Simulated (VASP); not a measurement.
# Cl in VASP: further runs

Cl is run at these levels: PBE+D3(BJ); tasks: single point, molecular dynamics.

Program: VASP 6.6.1. These are calculated values, not measurements. Logs are shortened: lines on timing, memory, paths and dates and some standing lists are left out, and cuts for length are marked.

### 1 The cell of the first run

The cell holds a disordered packing, 16 atoms: a = 7.830 Å, b = 7.830 Å, c = 7.830 Å, α = 90.00°, β = 90.00°, γ = 90.00°.

### 2 Single point, PBE+D3(BJ)

File INCAR:

```
SYSTEM = Cl
ALGO     = Normal         ! electronic algorithm
EDIFF    = 1E-6           ! SCF threshold, eV
ENCUT    = 520            ! plane-wave cutoff, eV
GGA      = PE             ! functional
ISIF     = 2              ! what is computed and relaxed
ISMEAR   = -1             ! smearing method
IVDW     = 12             ! dispersion correction
LASPH    = .TRUE.         ! aspherical terms in the spheres
LCHARG   = .TRUE.         ! write CHGCAR
LELF     = .TRUE.         ! ELF
LREAL    = Auto         
LVHAR    = .TRUE.       
LWAVE    = .FALSE.        ! write WAVECAR
NBANDS   = 70             ! bands
NELM     = 80             ! most SCF steps
PREC     = Accurate       ! precision mode
SIGMA    = 0.02           ! smearing width, eV
```

File KPOINTS:

```
k-points
0
G
  1 1 1
  0 0 0
```

File POSCAR:

```
Cl
1.0
    7.8297350000      0.0000000000      0.0000000000
    0.0000000000      7.8297350000      0.0000000000
    0.0000000000      0.0000000000      7.8297350000
Cl
16
Direct
    0.3419528247      0.5846047152      0.2539677269
    0.3374060552      0.5761880830     -0.0646765184
   -0.0129634017      1.0145554096      0.8598503014
    0.1291997750      1.0663196136      0.6191908155
    0.6399067146     -0.0247007083      0.6506095034
    0.6949915929     -0.0281491008      0.4010608277
    0.9674784651      0.5490224126      0.3039694191
    0.9775171190      0.5729440396      0.5772353726
    0.9571588310      0.6043627275      0.9812209481
    0.6609291374      0.5939281470      0.9721146373
    0.2745431359      0.1536195031      0.3361161010
    0.1371821652      0.0674224607      0.1116129729
    0.3554526430      0.5748598133      0.5581159516
    0.6725259539      0.5610406993      0.5771970571
    0.6752718962     -0.0462212323      1.0270207102
    0.6727430750      0.2473263782      1.0238149822
```

Potentials or basis: VASP PAW PBE potentials, release 64 (Cl).

Launch:

```sh
$ cat potpaw_PBE.64/Cl/POTCAR > POTCAR
$ mpirun -np 1 vasp_gam > vasp.out
```

OUTCAR:

```text
SYSTEM = Cl
   EDIFF = 1E-6
   ENCUT = 520
   GGA = PE
   ISIF = 2
   ISMEAR = -1
   IVDW = 12
   LASPH = .TRUE.
   LREAL = Auto
   NELM = 80
   PREC = Accurate
 IVDW          = 12

 ion  position               nearest neighbor table
   1  0.342  0.585  0.254-  13 2.38   2 2.50
   2  0.337  0.576  0.935-   1 2.50  10 2.55
   3  0.987  0.015  0.860-   4 2.23  12 2.33
   4  0.129  0.066  0.619-   3 2.23  11 2.58
   5  0.640  0.975  0.651-   6 2.00
   6  0.695  0.972  0.401-   5 2.00
   7  0.967  0.549  0.304-   8 2.15   9 2.57
   8  0.978  0.573  0.577-   7 2.15  14 2.39
   9  0.957  0.604  0.981-  10 2.32   7 2.57
  10  0.661  0.594  0.972-   9 2.32   2 2.55
  11  0.275  0.154  0.336-  12 2.17   4 2.58
  12  0.137  0.067  0.112-  11 2.17   3 2.33
  13  0.355  0.575  0.558-   1 2.38  14 2.49
  14  0.673  0.561  0.577-   8 2.39  13 2.49
  15  0.675  0.954  0.027-  16 2.30
  16  0.673  0.247  0.024-  15 2.30

  LATTYP: Found a simple cubic cell.
 ALAT       =     7.8297350000

  Lattice vectors:

 A1 = (   7.8297350000,   0.0000000000,   0.0000000000)
 A2 = (   0.0000000000,   7.8297350000,   0.0000000000)
 A3 = (   0.0000000000,   0.0000000000,   7.8297350000)

Analysis of symmetry for initial positions (statically):
=====================================================================
 Subroutine PRICEL returns:
 Original cell was already a primitive cell.

 Routine SETGRP: Setting up the symmetry group for a
 simple cubic supercell.

 Subroutine GETGRP returns: Found  1 space group operations
 (whereof  1 operations were pure point group operations)
 out of a pool of 48 trial point group operations.

The static configuration has the point symmetry C_1 .

Analysis of symmetry for dynamics (positions and initial velocities):
=====================================================================
 Subroutine PRICEL returns:
 Original cell was already a primitive cell.

 Routine SETGRP: Setting up the symmetry group for a
 simple cubic supercell.

 Subroutine GETGRP returns: Found  1 space group operations
 (whereof  1 operations were pure point group operations)
 out of a pool of 48 trial point group operations.

The dynamic configuration has the point symmetry C_1 .

 Subroutine INISYM returns: Found  1 space group operations
 (whereof  1 operations are pure point group operations),
 and found     1 'primitive' translations

----------------------------------------------------------------------------------------

                                     Primitive cell

  volume of cell :     479.9999

  direct lattice vectors                    reciprocal lattice vectors
     7.829735000  0.000000000  0.000000000     0.127718243  0.000000000  0.000000000
     0.000000000  7.829735000  0.000000000     0.000000000  0.127718243  0.000000000
     0.000000000  0.000000000  7.829735000     0.000000000  0.000000000  0.127718243

  length of vectors
     7.829735000  7.829735000  7.829735000     0.127718243  0.127718243  0.127718243

  position of ions in fractional coordinates (direct lattice)
     0.341952825  0.584604715  0.253967727
     0.337406055  0.576188083  0.935323482
     0.987036598  0.014555410  0.859850301
     0.129199775  0.066319614  0.619190815
     0.639906715  0.975299292  0.650609503
     0.694991593  0.971850899  0.401060828
[... 8 lines left out ...]
     0.675271896  0.953778768  0.027020710
     0.672743075  0.247326378  0.023814982

  ion indices of the primitive-cell ions
   primitive index   ion index
                 1           1
                 2           2
                 3           3
                 4           4
                 5           5
                 6           6
[... 8 lines left out ...]
                15          15
                16          16

----------------------------------------------------------------------------------------

 KPOINTS: k-points

Automatic generation of k-mesh.
 Grid dimensions read from file:
 generate k-points for:    1    1    1

 Generating k-lattice:

  Cartesian coordinates                     Fractional coordinates (reciprocal lattice)
     0.127718243  0.000000000  0.000000000     1.000000000  0.000000000  0.000000000
     0.000000000  0.127718243  0.000000000     0.000000000  1.000000000  0.000000000
     0.000000000  0.000000000  0.127718243     0.000000000  0.000000000  1.000000000

  Length of vectors
     0.127718243  0.127718243  0.127718243

  Shift w.r.t. Gamma in fractional coordinates (k-lattice)
     0.000000000  0.000000000  0.000000000

 Subroutine IBZKPT returns following result:
 ===========================================

 Found      1 irreducible k-points:

 Following reciprocal coordinates:
            Coordinates               Weight
  0.000000  0.000000  0.000000      1.000000
   k-points           NKPTS =      1   k-points in BZ     NKDIM =      1   number of bands    NBANDS=     70
   number of dos      NEDOS =    301   number of ions     NIONS =     16
   total plane-waves  NPLWV = 216000
   dimension x,y,z NGX =    60 NGY =   60 NGZ =   60
   dimension x,y,z NGXF=   120 NGYF=  120 NGZF=  120
   ions per type =              16
   NGX,Y,Z   is equivalent  to a cutoff of  12.74, 12.74, 12.74 a.u.
   NGXF,Y,Z  is equivalent  to a cutoff of  25.48, 25.48, 25.48 a.u.
 SYSTEM =  Cl
   PREC   = accura    normal or accurate (medium, high low for compatibility)
   ISTART =      0    job   : 0-new  1-cont  2-samecut
   ICHARG =      2    charge: 1-file 2-atom 10-const
   ISPIN  =      1    spin polarized calculation?
   LNONCOLLINEAR =      F non collinear calculations
   LSORBIT =      F    spin-orbit coupling
   LASPH  =      T    aspherical Exc in radial PAW
   ENCUT  =  520.0 eV  38.22 Ry    6.18 a.u.  14.56 14.56 14.56*2*pi/ulx,y,z
   NELM   =     80;   NELMIN=  2; NELMDL= -5     # of ELM steps
   EDIFF  = 0.1E-05   stopping-criterion for ELM
   LREAL  =      T    real-space projection
   EDIFFG = 0.1E-04   stopping-criterion for IOM
   NSW    =      0    number of steps for IOM
   IBRION =     -1    ionic relax: 0-MD 1-quasi-New 2-CG
   NFREE  =      0    steps in history (QN), initial steepest desc. (CG)
   ISIF   =      2    stress and relaxation
   ISYM   =      2    0-nonsym 1-usesym 2-fastsym
   POTIM  = 0.5000    time-step for ionic-motion
   TEBEG  =    0.0;   TEEND  =   0.0 temperature during run
   PSTRESS=    0.0 pullay stress
   NELECT =     112.0000    total number of electrons
   NUPDOWN=      -1.0000    fix difference up-down
   EMIN   =  10.00;   EMAX   =-10.00  energy-range for DOS
   EFERMI =   0.00;   METHOD = LEGACY
   ISMEAR =    -1;   SIGMA  =   0.02  broadening in eV -4-tet -1-fermi 0-gaus
   EFERMI_NEDOS =   21; number of points for ismear=-14 and -15
   IALGO  =     38    algorithm
   IMIX   =      4    mixing-type and parameters
     AMIX     =   0.40;   BMIX     =  1.00
     AMIX_MAG =   1.60;   BMIX_MAG =  1.00
  volume/ion in A,a.u.               =      30.00       202.45
  Fermi-wavevector in a.u.,A,eV,Ry     =   1.007861  1.904580 13.820565  1.015783
  Thomas-Fermi vector in A             =   2.140692
   LORBIT       =      0    0 simple, 1 ext, 2 COOP (PROOUT), +10 PAW based schemes
   GGA     = PE    functional components
   LHFCALC =     F    Hartree Fock is set to
   AEXX    =    0.0000 exact exchange contribution
   IVDW    =    12    specifies the selected vdW correction
   LEPSILON=     F    determine dielectric tensor
   LRPA    =     F    only Hartree local field effects (RPA)
 non-spin polarized calculation
  energy-cutoff  :      520.00
  volume of cell :      480.00
 maximum number of plane-waves:      6483
 NGX is ok and might be reduce to    60
   NGX = 29   NGY = 29   NGZ = 29

 number of electron     112.0000001 magnetization

 Free energy of the ion-electron system (eV)
  ---------------------------------------------------
  ext. energy  EPLUGINS =         0.00000000
  ---------------------------------------------------
  free energy    TOTEN  =       -30.89224029 eV

  energy without entropy =      -30.89224029  energy(sigma->0) =      -30.89224029

 E-fermi :   0.0922     XC(G=0):  -7.5013

 val. band max:       -0.4112059154   @ k =   0.0000   0.0000   0.0000
 cond. band min:       0.5648553197   @ k =   0.0000   0.0000   0.0000
 fundamental gap:      0.9760612351
 Fermi energy:         0.0922037110

 k-point     1 :       0.0000    0.0000    0.0000
  band No.  band energies     occupation
      1     -17.7507      2.00000
      2     -16.9774      2.00000
      3     -16.7161      2.00000
      4     -16.5063      2.00000
      5     -16.4203      2.00000
      6     -15.7559      2.00000
[... 60 lines left out ...]
     67       7.5846      0.00000
     68       7.7671      0.00000
 [bands above 68 left out]

------------------------ aborting loop because EDIFF is reached ----------------------------------------

 Edisp (eV)   -2.29333

 E8    (eV) :    -0.7584

  FORCE on cell =-STRESS in cart. coord.  units (eV):
  Direction    XX          YY          ZZ          XY          YZ          ZX
  --------------------------------------------------------------------------------------
  -------------------------------------------------------------------------------------
  Total      -9.75974    -6.28101   -13.18156     0.22388     0.49291    -0.90457
  in kB     -32.57672   -20.96518   -43.99834     0.74727     1.64527    -3.01934
  external pressure =      -32.51 kB  Pullay stress =        0.00 kB

 VOLUME and BASIS-vectors are now :
 -----------------------------------------------------------------------------
  energy-cutoff  :      520.00
  volume of cell :      480.00
      direct lattice vectors                 reciprocal lattice vectors
     7.829735000  0.000000000  0.000000000     0.127718243  0.000000000  0.000000000
     0.000000000  7.829735000  0.000000000     0.000000000  0.127718243  0.000000000
     0.000000000  0.000000000  7.829735000     0.000000000  0.000000000  0.127718243

 POSITION                                       TOTAL-FORCE (eV/Angst)
 -----------------------------------------------------------------------------------
      2.67740      4.57730      1.98850         0.695407      0.024190      0.045478
      2.64180      4.51140      7.32334         0.068228      0.387414      0.718089
      7.72823      0.11396      6.73240         0.540217     -0.084426     -0.989817
      1.01160      0.51926      4.84810        -0.040044      0.189339      0.188914
      5.01030      7.63633      5.09410        -0.086765      0.129733      0.914669
      5.44160      7.60934      3.14020         0.018795     -0.103186     -0.975417
[... 8 lines left out ...]
      5.28720      7.46783      0.21157        -0.748429      1.007152      0.022231
      5.26740      1.93650      0.18646        -0.159197     -0.720886     -0.238301
 -----------------------------------------------------------------------------------
    total drift:                                0.000472      0.002089      0.000650

  FREE ENERGIE OF THE ION-ELECTRON SYSTEM (eV)
  ---------------------------------------------------
  free  energy   TOTEN  =       -33.1855692095 eV

  energy  without entropy=      -33.1855692094  energy(sigma->0) =      -33.18556921
```

It took 90 s on 1 thread of Intel Xeon Platinum 8488C (Sapphire Rapids), shared host; peak memory 0.41 GiB.

What came out:

```
Free energy                : -33.1856 eV
Pressure                   : -3.3 GPa
Largest force              : 1.255 eV/Å
Dispersion energy per atom : -0.143 eV
```

Forces in eV/Å, atoms in the order of the input:
```
Cl   0.695  0.024  0.045
Cl   0.068  0.387  0.718
Cl   0.540 -0.084 -0.990
Cl  -0.040  0.189  0.189
Cl  -0.087  0.130  0.915
Cl   0.019 -0.103 -0.975
Cl  -0.262  0.503 -0.314
Cl  -0.421 -0.243  0.125
Cl   0.138 -0.921 -0.352
Cl   0.183 -0.075  0.596
Cl  -0.114 -0.441  0.550
Cl   0.351  0.456 -0.023
Cl   0.216 -0.013 -0.134
Cl  -0.379 -0.095 -0.133
Cl  -0.748  1.007  0.022
Cl  -0.159 -0.721 -0.238
```

Caveat: the k points lie up to 0.80 Å⁻¹ apart, too coarse for converged energies, forces and pressures; the atoms stand as in a frame of molecular dynamics.

(Part 1 of 2 ends here.)
